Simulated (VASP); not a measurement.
Calculation: PBEsol GGA, VASP's PBE PAW potentials (set 64) (plane waves; VASP).

The input files of a VASP run:

**POSCAR**
```
ReS2
1
    3.2143340000     0.0000000000     0.0000000000
   -1.6071670000     2.7836950000     0.0000000000
    0.0000000000     0.0000000000    17.0339770000
Re S
1 2
Direct
  0.6666670000   0.3333330000   0.5000000000
  0.3333330000   0.6666670000   0.4109430000
  0.3333330000   0.6666670000   0.5890570000
```

**KPOINTS**
```
Regular mesh
0
G
 12 12 1
0 0 0
```

INCAR:
```
SIGMA = 0.136   ! width (eV)
NELM = 100
GGA = PS   ! PBEsol
ALGO = Normal
LWAVE = .FALSE.
LCHARG = .FALSE.
LMAXMIX = 6
SYSTEM = ReS2
EDIFF = 1E-6
PREC = Accurate
ENCUT = 300   ! plane-wave cut-off (eV)
ISIF = 2   ! forces and stress, cell fixed
LREAL = .FALSE.
LASPH = .TRUE.   ! aspherical one-centre terms
ISMEAR = 0   ! Gaussian
```

POTCAR, in this order: Re S (PBE.64 set). Program: vasp_std.

The run wrote:

File OUTCAR:
```
 ion  position               nearest neighbor table
   1  0.667  0.333  0.500-   2 2.40   3 2.40   2 2.40   3 2.40   2 2.40   3 2.40
   2  0.333  0.667  0.411-   1 2.40   1 2.40   1 2.40
   3  0.333  0.667  0.589-   1 2.40   1 2.40   1 2.40
  LATTYP: Found a hexagonal cell.
 ALAT       =     3.2143340000
 C/A-ratio  =     5.2993799026
 Subroutine PRICEL returns:
 Original cell was already a primitive cell.
 Subroutine GETGRP returns: Found 12 space group operations
The static configuration has the point symmetry D_3h.
The dynamic configuration has the point symmetry D_3h.
 Subroutine INISYM returns: Found 12 space group operations
 Subroutine IBZKPT returns following result:
 Found     19 irreducible k-points:

 Following reciprocal coordinates:
            Coordinates               Weight
  0.000000  0.000000  0.000000      1.000000
  0.083333  0.000000  0.000000      6.000000
  0.166667  0.000000  0.000000      6.000000
  0.250000  0.000000  0.000000      6.000000
  0.333333  0.000000  0.000000      6.000000
  0.416667  0.000000  0.000000      6.000000
  0.500000  0.000000  0.000000      3.000000
  0.083333  0.083333  0.000000      6.000000
  0.166667  0.083333  0.000000     12.000000
  0.250000  0.083333  0.000000     12.000000
  0.333333  0.083333  0.000000     12.000000
  0.416667  0.083333  0.000000     12.000000
  0.166667  0.166667  0.000000      6.000000
  0.250000  0.166667  0.000000     12.000000
  0.333333  0.166667  0.000000     12.000000
  0.416667  0.166667  0.000000      6.000000
  0.250000  0.250000  0.000000      6.000000
  0.333333  0.250000  0.000000     12.000000
  0.333333  0.333333  0.000000      2.000000
   k-points           NKPTS =     19   k-points in BZ     NKDIM =     19   number of bands    NBANDS=     13
   number of dos      NEDOS =    301   number of ions     NIONS =      3
   total plane-waves  NPLWV =  31104
...
```

**OSZICAR**
```
       N       E                     dE             d eps       ncg     rms          rms(c)
DAV:   1     0.748594511310E+02    0.74859E+02   -0.57060E+03   803   0.801E+02
DAV:   2    -0.156782530616E+02   -0.90538E+02   -0.85735E+02   853   0.191E+02
DAV:   3    -0.237653635183E+02   -0.80871E+01   -0.79047E+01   803   0.652E+01
DAV:   4    -0.241583847090E+02   -0.39302E+00   -0.37509E+00   849   0.157E+01
DAV:   5    -0.241879176988E+02   -0.29533E-01   -0.25525E-01   784   0.275E+00    0.364E+01
DAV:   6    -0.234234230862E+02    0.76449E+00   -0.61650E+00   884   0.611E+01    0.127E+01
DAV:   7    -0.234313278897E+02   -0.79048E-02   -0.52480E+00   892   0.543E+01    0.124E+01
DAV:   8    -0.229561481904E+02    0.47518E+00   -0.10299E+00   884   0.264E+01    0.155E+00
DAV:   9    -0.229596479708E+02   -0.34998E-02   -0.89819E-02   936   0.355E+00    0.291E-01
DAV:  10    -0.229582172274E+02    0.14307E-02   -0.44561E-03   868   0.140E+00    0.255E-01
DAV:  11    -0.229580776627E+02    0.13956E-03   -0.63191E-04   824   0.290E-01    0.636E-02
DAV:  12    -0.229579214240E+02    0.15624E-03   -0.32577E-04   826   0.252E-01    0.302E-02
DAV:  13    -0.229578732677E+02    0.48156E-04   -0.13624E-04   780   0.697E-02    0.181E-02
DAV:  14    -0.229578960137E+02   -0.22746E-04   -0.18348E-05   739   0.386E-02    0.135E-02
DAV:  15    -0.229579167988E+02   -0.20785E-04   -0.10515E-05   539   0.197E-02    0.568E-03
DAV:  16    -0.229579458424E+02   -0.29044E-04   -0.85678E-06   664   0.201E-02    0.414E-03
DAV:  17    -0.229579734588E+02   -0.27616E-04   -0.11142E-06   510   0.100E-02    0.210E-03
DAV:  18    -0.229579884510E+02   -0.14992E-04   -0.11319E-06   491   0.123E-02    0.383E-03
DAV:  19    -0.229579950825E+02   -0.66316E-05   -0.23079E-07   377   0.583E-03    0.167E-03
DAV:  20    -0.229580081919E+02   -0.13109E-04   -0.74911E-07   455   0.121E-02    0.332E-03
DAV:  21    -0.229580093992E+02   -0.12073E-05   -0.12790E-07   317   0.514E-03    0.728E-04
DAV:  22    -0.229580108659E+02   -0.14668E-05   -0.16887E-07   317   0.578E-03    0.136E-03
DAV:  23    -0.229580113209E+02   -0.45493E-06   -0.45140E-08   277   0.389E-03
   1 F= -.22958011E+02 E0= -.22935981E+02  d E =-.440598E-01
```

### OUTCAR
```
------------------------ aborting loop because EDIFF is reached ----------------------------------------
  FORCE on cell =-STRESS in cart. coord.  units (eV):
  Direction    XX          YY          ZZ          XY          YZ          ZX
  --------------------------------------------------------------------------------------
  Total       -0.8157585     -0.8157585     -1.6867333      0.0000000      0.0000000     -0.0000000
  in kB       -8.5751845     -8.5751851    -17.7307985      0.0000000      0.0000000     -0.0000000
  external PRESSURE =     -11.6270560 kB  Pullay stress =       0.0000000 kB
  volume of cell :      152.42
      direct lattice vectors                 reciprocal lattice vectors
     3.214334000  0.000000000  0.000000000     0.311106438  0.179617379  0.000000000
    -1.607167000  2.783695000  0.000000000     0.000000000  0.359234758  0.000000000
     0.000000000  0.000000000 17.033977000     0.000000000  0.000000000  0.058706196
 POSITION                                       TOTAL-FORCE (eV/Angst)
 -----------------------------------------------------------------------------------
      1.60717      0.92790      8.51699         0.000000     -0.000000      0.000000
     -0.00000      1.85580      6.99999        -0.000000     -0.000000      0.463049
     -0.00000      1.85580     10.03398        -0.000000      0.000000     -0.463049
 -----------------------------------------------------------------------------------
    total drift:                                0.001637     -0.000945      0.000000
  FREE ENERGIE OF THE ION-ELECTRON SYSTEM (eV)
  ---------------------------------------------------
  free  energy   TOTEN  =       -22.9580113209 eV

  energy  without entropy=      -22.9139515198  energy(sigma->0) =      -22.93598142
```
(Selected blocks of OUTCAR.)

At this cut-off the stress carries a Pulay error, which pulls relaxed volumes low. The cell holds a wide vacuum, so values per volume refer to the whole cell.

The cell is a sheet with vacuum, built from a generated structure: a hypothetical, unrelaxed layer with Re in trigonal prisms (1H), not the distorted octahedral layer of real ReS2. The run is not spin-polarised, so a magnetic state was not tried.
